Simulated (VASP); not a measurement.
# Mn2Ge (P4/nmm) in VASP: single point with r2SCAN

Aim: the single point of Mn2Ge with r2SCAN.

Program: VASP 6.6.1. These are calculated values, not measurements. Logs are shortened: lines on timing, memory, paths and dates and some standing lists are left out, and cuts for length are marked.

### Step 1. The cell of the first run

The structure is tetragonal, space group P4/nmm (No. 129). Conventional cell: a = 3.646 Å, b = 3.646 Å, c = 6.004 Å, α = 90.00°, β = 90.00°, γ = 90.00°. Mn (site symmetry -4m2) has 4 Ge at 2.42 Å and 8 Mn at 2.58 to 2.69 Å within 3.2 Å. Mn (site symmetry 4mm) has 5 Ge at 2.43 to 2.61 Å and 8 Mn at 2.69 to 3.29 Å within 3.3 Å. Ge (site symmetry 4mm) has 9 Mn at 2.42 to 2.61 Å within 3.2 Å.

### Step 2. Single point, r2SCAN

Contents of POSCAR:

```
Mn2Ge
1.0
    3.6457858300      0.0000000000      0.0000000000
    0.0000000000      3.6457858300      0.0000000000
    0.0000000000      0.0000000000      6.0039369200
Mn Ge
4 2
Direct
    0.0000000000      0.0000000000      0.0000000000
    0.5000000000      0.5000000000      0.0000000000
    0.0000000000      0.5000000000      0.3300000000
    0.5000000000      0.0000000000      0.6700000000
    0.0000000000      0.5000000000      0.7350000000
    0.5000000000      0.0000000000      0.2650000000
```

Contents of INCAR.step1:

```
ALGO = Normal ; EDIFF = 1E-4
ENCUT = 520 ; GGA = PE
ISMEAR = -1 ; LASPH = True
LCHARG = False ; LREAL = False
LWAVE = True ; NBANDS = 49
NELM = 100 ; PREC = Accurate
SIGMA = 0.0101
```

Contents of INCAR.step2:

```
ALGO = Normal ; EDIFF = 1E-6
ENCUT = 520 ; ISIF = 2
ISMEAR = -1 ; ISTART = 1
LASPH = True ; LCHARG = False
LMIXTAU = True ; LREAL = False
LWAVE = False ; METAGGA = R2SCAN
NBANDS = 49 ; NELM = 100
PREC = Accurate ; SIGMA = 0.0101
```

Contents of KPOINTS:

```
k-points
0
Gamma
  7 7 4
```

Potentials or basis: VASP PAW PBE potentials, release 64 (Mn_pv, Ge_d).

Command:

```bash
> cat potpaw_PBE.64/Mn_pv/POTCAR potpaw_PBE.64/Ge_d/POTCAR > POTCAR
> cp INCAR.step1 INCAR
> mpirun -np 1 vasp_std > vasp.out
> cp INCAR.step2 INCAR
> mpirun -np 1 vasp_std > vasp.out
```

OUTCAR:

```text
EDIFF = 1E-6
   ENCUT = 520
   ISIF = 2
   ISMEAR = -1
   ISTART = 1
   LASPH = True
   LREAL = False
   METAGGA = R2SCAN
   NELM = 100
   PREC = Accurate

 ion  position               nearest neighbor table
   1  0.000  0.000  0.000-   5 2.42   6 2.42   5 2.42   6 2.42   2 2.58   2 2.58   2 2.58   2 2.58
                             3 2.69   4 2.69   3 2.69   4 2.69
   2  0.500  0.500  0.000-   5 2.42   6 2.42   6 2.42   5 2.42   1 2.58   1 2.58   1 2.58   1 2.58
                             3 2.69   3 2.69   4 2.69   4 2.69
   3  0.000  0.500  0.330-   5 2.43   6 2.61   6 2.61   6 2.61   6 2.61   1 2.69   2 2.69   2 2.69
                             1 2.69
   4  0.500  0.000  0.670-   6 2.43   5 2.61   5 2.61   5 2.61   5 2.61   1 2.69   1 2.69   2 2.69
                             2 2.69
   5  0.000  0.500  0.735-   1 2.42   2 2.42   1 2.42   2 2.42   3 2.43   4 2.61   4 2.61   4 2.61
                             4 2.61
   6  0.500  0.000  0.265-   1 2.42   2 2.42   2 2.42   1 2.42   4 2.43   3 2.61   3 2.61   3 2.61
                             3 2.61

  LATTYP: Found a simple tetragonal cell.
 ALAT       =     3.6457858300
 C/A-ratio  =     1.6468155838

  Lattice vectors:

 A1 = (   3.6457858300,   0.0000000000,   0.0000000000)
 A2 = (   0.0000000000,   3.6457858300,   0.0000000000)
 A3 = (   0.0000000000,   0.0000000000,   6.0039369200)

Analysis of symmetry for initial positions (statically):
=====================================================================
 Subroutine PRICEL returns:
 Original cell was already a primitive cell.

 Routine SETGRP: Setting up the symmetry group for a
 simple tetragonal supercell.

 Subroutine GETGRP returns: Found 16 space group operations
 (whereof  8 operations were pure point group operations)
 out of a pool of 16 trial point group operations.

The static configuration has the point symmetry D_2d.
 The point group associated with its full space group is D_4h.

Analysis of symmetry for dynamics (positions and initial velocities):
=====================================================================
 Subroutine PRICEL returns:
 Original cell was already a primitive cell.

 Routine SETGRP: Setting up the symmetry group for a
 simple tetragonal supercell.

 Subroutine GETGRP returns: Found 16 space group operations
 (whereof  8 operations were pure point group operations)
 out of a pool of 16 trial point group operations.

The dynamic configuration has the point symmetry D_2d.
 The point group associated with its full space group is D_4h.

 Subroutine INISYM returns: Found 16 space group operations
 (whereof  8 operations are pure point group operations),
 and found     1 'primitive' translations

----------------------------------------------------------------------------------------

                                     Primitive cell

  volume of cell :      79.8029

  direct lattice vectors                    reciprocal lattice vectors
     3.645785830  0.000000000  0.000000000     0.274289288  0.000000000  0.000000000
     0.000000000  3.645785830  0.000000000     0.000000000  0.274289288  0.000000000
     0.000000000  0.000000000  6.003936920     0.000000000  0.000000000  0.166557379

  length of vectors
     3.645785830  3.645785830  6.003936920     0.274289288  0.274289288  0.166557379

  position of ions in fractional coordinates (direct lattice)
     0.000000000  0.000000000  0.000000000
     0.500000000  0.500000000  0.000000000
     0.000000000  0.500000000  0.330000000
     0.500000000  0.000000000  0.670000000
     0.000000000  0.500000000  0.735000000
     0.500000000  0.000000000  0.265000000

  ion indices of the primitive-cell ions
   primitive index   ion index
                 1           1
                 2           2
                 3           3
                 4           4
                 5           5
                 6           6

----------------------------------------------------------------------------------------

 KPOINTS: k-points

Automatic generation of k-mesh.
 Grid dimensions read from file:
 generate k-points for:    7    7    4

 Generating k-lattice:

  Cartesian coordinates                     Fractional coordinates (reciprocal lattice)
     0.039184184  0.000000000  0.000000000     0.142857143  0.000000000  0.000000000
     0.000000000  0.039184184  0.000000000     0.000000000  0.142857143  0.000000000
     0.000000000  0.000000000  0.041639345     0.000000000  0.000000000  0.250000000

  Length of vectors
     0.039184184  0.039184184  0.041639345

  Shift w.r.t. Gamma in fractional coordinates (k-lattice)
     0.000000000  0.000000000  0.000000000

 Subroutine IBZKPT returns following result:
 ===========================================

 Found     30 irreducible k-points:

 Following reciprocal coordinates:
            Coordinates               Weight
  0.000000  0.000000  0.000000      1.000000
  0.142857  0.000000  0.000000      4.000000
  0.285714  0.000000  0.000000      4.000000
  0.428571  0.000000  0.000000      4.000000
  0.142857  0.142857  0.000000      4.000000
  0.285714  0.142857  0.000000      8.000000
[... 16 lines left out ...]
  0.285714  0.000000  0.500000      4.000000
  0.428571  0.000000  0.500000      4.000000
 [... further k-points ...]
   k-points           NKPTS =     30   k-points in BZ     NKDIM =     30   number of bands    NBANDS=     49
   number of dos      NEDOS =    301   number of ions     NIONS =      6
   total plane-waves  NPLWV =  37632
   dimension x,y,z NGX =    28 NGY =   28 NGZ =   48
   dimension x,y,z NGXF=    56 NGYF=   56 NGZF=   96
   ions per type =               4   2
   NGX,Y,Z   is equivalent  to a cutoff of  12.77, 12.77, 13.29 a.u.
   NGXF,Y,Z  is equivalent  to a cutoff of  25.54, 25.54, 26.58 a.u.
 SYSTEM =  unknown system
   PREC   = accura    normal or accurate (medium, high low for compatibility)
   ISTART =      1    job   : 0-new  1-cont  2-samecut
   ICHARG =      0    charge: 1-file 2-atom 10-const
   ISPIN  =      1    spin polarized calculation?
   LNONCOLLINEAR =      F non collinear calculations
   LSORBIT =      F    spin-orbit coupling
   LASPH  =      T    aspherical Exc in radial PAW
   ENCUT  =  520.0 eV  38.22 Ry    6.18 a.u.   6.78  6.78 11.16*2*pi/ulx,y,z
   NELM   =    100;   NELMIN=  2; NELMDL=  0     # of ELM steps
   EDIFF  = 0.1E-05   stopping-criterion for ELM
   LREAL  =      F    real-space projection
   EDIFFG = 0.1E-04   stopping-criterion for IOM
   NSW    =      0    number of steps for IOM
   IBRION =     -1    ionic relax: 0-MD 1-quasi-New 2-CG
   NFREE  =      0    steps in history (QN), initial steepest desc. (CG)
   ISIF   =      2    stress and relaxation
   ISYM   =      2    0-nonsym 1-usesym 2-fastsym
   POTIM  = 0.5000    time-step for ionic-motion
   TEBEG  =    0.0;   TEEND  =   0.0 temperature during run
   PSTRESS=    0.0 pullay stress
   NELECT =      80.0000    total number of electrons
   NUPDOWN=      -1.0000    fix difference up-down
   EMIN   =  10.00;   EMAX   =-10.00  energy-range for DOS
   EFERMI =   0.00;   METHOD = LEGACY
   ISMEAR =    -1;   SIGMA  =   0.01  broadening in eV -4-tet -1-fermi 0-gaus
   EFERMI_NEDOS =   21; number of points for ismear=-14 and -15
   IALGO  =     38    algorithm
   IMIX   =      4    mixing-type and parameters
     AMIX     =   0.40;   BMIX     =  1.00
     AMIX_MAG =   1.60;   BMIX_MAG =  1.00
  volume/ion in A,a.u.               =      13.30        89.76
  Fermi-wavevector in a.u.,A,eV,Ry     =   1.638446  3.096213 36.524893  2.684504
  Thomas-Fermi vector in A             =   2.729417
   LORBIT       =      0    0 simple, 1 ext, 2 COOP (PROOUT), +10 PAW based schemes
   METAGGA = R2SCAN    functional components
   LHFCALC =     F    Hartree Fock is set to
   AEXX    =    0.0000 exact exchange contribution
   IVDW    =     0    specifies the selected vdW correction
   LEPSILON=     F    determine dielectric tensor
   LRPA    =     F    only Hartree local field effects (RPA)
 non-spin polarized calculation
  energy-cutoff  :      520.00
  volume of cell :       79.80
 maximum number of plane-waves:      2182
 NGX is ok and might be reduce to    28
   NGX = 13   NGY = 13   NGZ = 23

 number of electron      79.9999983 magnetization

 Free energy of the ion-electron system (eV)
  ---------------------------------------------------
  ext. energy  EPLUGINS =         0.00000000
  ---------------------------------------------------
  free energy    TOTEN  =       -83.79398174 eV

  energy without entropy =      -83.79192221  energy(sigma->0) =      -83.79295197

 E-fermi :   8.5332     XC(G=0): -14.0249

 val. band max:        8.5283047050   @ k =   0.4286   0.0000   0.2500
 cond. band min:       8.5610149553   @ k =   0.4286   0.2857   0.2500
 fundamental gap:      0.0327102503
 Fermi energy:         8.5331724643

 k-point     1 :       0.0000    0.0000    0.0000
  band No.  band energies     occupation
      1     -41.3263      2.00000
      2     -41.3263      2.00000
      3     -41.2117      2.00000
      4     -41.1107      2.00000
      5     -41.0673      2.00000
      6     -41.0673      2.00000
[... 41 lines left out ...]
     48      12.8352      0.00000
     49      13.2817      0.00000

 k-point     2 :       0.1429    0.0000    0.0000
  band No.  band energies     occupation
      1     -41.3153      2.00000
      2     -41.3135      2.00000
      3     -41.2082      2.00000
      4     -41.1183      2.00000
      5     -41.0824      2.00000
      6     -41.0799      2.00000
[... 41 lines left out ...]
     48      12.0964      0.00000
     49      12.8360      0.00000

 k-point     3 :       0.2857    0.0000    0.0000
  band No.  band energies     occupation
      1     -41.2837      2.00000
      2     -41.2775      2.00000
      3     -41.1975      2.00000
      4     -41.1388      2.00000
      5     -41.1207      2.00000
      6     -41.1156      2.00000
[... 41 lines left out ...]
     48      11.4198      0.00000
     49      11.8250      0.00000

 k-point     4 :       0.4286    0.0000    0.0000
  band No.  band energies     occupation
      1     -41.2359      2.00000
      2     -41.2254      2.00000
      3     -41.1805      2.00000
      4     -41.1802      2.00000
      5     -41.1675      2.00000
      6     -41.1568      2.00000
[... 977 lines left out ...]
     48      11.6138      0.00000
     49      12.2195      0.00000

 k-point    23 :       0.2857    0.0000    0.5000
  band No.  band energies     occupation
      1     -41.2842      2.00000
      2     -41.2773      2.00000
      3     -41.1961      2.00000
      4     -41.1380      2.00000
      5     -41.1208      2.00000
      6     -41.1159      2.00000
[... 41 lines left out ...]
     48      12.5959      0.00000
     49      12.8920      0.00000

 k-point    24 :       0.4286    0.0000    0.5000
  band No.  band energies     occupation
      1     -41.2365      2.00000
      2     -41.2253      2.00000
      3     -41.1802      2.00000
      4     -41.1781      2.00000
      5     -41.1676      2.00000
      6     -41.1561      2.00000
[... 41 lines left out ...]
     48      12.8797      0.00000
     49      13.8538      0.00000

 [... further k-points ...]

------------------------ aborting loop because EDIFF is reached ----------------------------------------

  FORCE on cell =-STRESS in cart. coord.  units (eV):
  Direction    XX          YY          ZZ          XY          YZ          ZX
  --------------------------------------------------------------------------------------
  -------------------------------------------------------------------------------------
  Total       -8.1923321     -8.1923321     -5.1629622      0.0000000      0.0000000      0.0000000
  in kB     -164.4749279   -164.4749279   -103.6552013      0.0000000      0.0000000      0.0000000
  external PRESSURE =    -144.2016857 kB  Pullay stress =       0.0000000 kB

 VOLUME and BASIS-vectors are now :
 -----------------------------------------------------------------------------
  energy-cutoff  :      520.00
  volume of cell :       79.80
      direct lattice vectors                 reciprocal lattice vectors
     3.645785830  0.000000000  0.000000000     0.274289288  0.000000000  0.000000000
     0.000000000  3.645785830  0.000000000     0.000000000  0.274289288  0.000000000
     0.000000000  0.000000000  6.003936920     0.000000000  0.000000000  0.166557379

 POSITION                                       TOTAL-FORCE (eV/Angst)
 -----------------------------------------------------------------------------------
      0.00000      0.00000      0.00000         0.000000      0.000000     -0.000000
      1.82289      1.82289      0.00000        -0.000000     -0.000000     -0.000000
      0.00000      1.82289      1.98130        -0.000000     -0.000000     -1.254557
      1.82289      0.00000      4.02264         0.000000      0.000000      1.254557
      0.00000      1.82289      4.41289         0.000000      0.000000     -1.526845
      1.82289      0.00000      1.59104         0.000000     -0.000000      1.526845
 -----------------------------------------------------------------------------------
    total drift:                                0.000000      0.000000      0.000000

  FREE ENERGIE OF THE ION-ELECTRON SYSTEM (eV)
  ---------------------------------------------------
  free  energy   TOTEN  =       -83.7939817371 eV

  energy  without entropy=      -83.7919222091  energy(sigma->0) =      -83.79295197
```

It took 6.4 min on 1 thread of Intel Xeon Platinum 8375C at 2.90GHz (Ice Lake), shared host; peak memory 0.25 GiB.

Results:

```yaml
Free_energy: -83.7940 eV
Pressure: -14.4 GPa
Largest_force: 1.527 eV/Å
Band_gap_on_the_k_mesh: zero (bands 40 and 41 overlap by 0.68 eV)
```

Forces on the atoms (eV/Å):
```
Mn   0.000  0.000  0.000
Mn   0.000  0.000  0.000
Mn   0.000  0.000 -1.255
Mn   0.000  0.000  1.255
Ge   0.000  0.000 -1.527
Ge   0.000  0.000  1.527
```

Levels at points of the mesh, in eV from the Fermi level:
| k point | band 36 | band 37 | band 38 | band 39 | band 40 | band 41 | band 42 | band 43 | band 44 | band 45 |
| --- | --- | --- | --- | --- | --- | --- | --- | --- | --- | --- |
| (0.00, 0.00, 0.00) | -0.91 | -0.91 | -0.49 | -0.22 | -0.05 | 0.67 | 0.72 | 0.72 | 0.74 | 0.74 |
| (0.00, 0.00, 0.50) | -0.67 | -0.66 | -0.66 | -0.29 | -0.29 | -0.24 | -0.06 | 0.87 | 0.92 | 1.64 |

Caveat: the stress differs along the axes, from -16 to -10 GPa; the PAW data sets were made with another functional, which shifts forces and pressure a little; the run has no spin polarisation.

The gap in the log of VASP goes by the Fermi energy; the results here count the filled bands.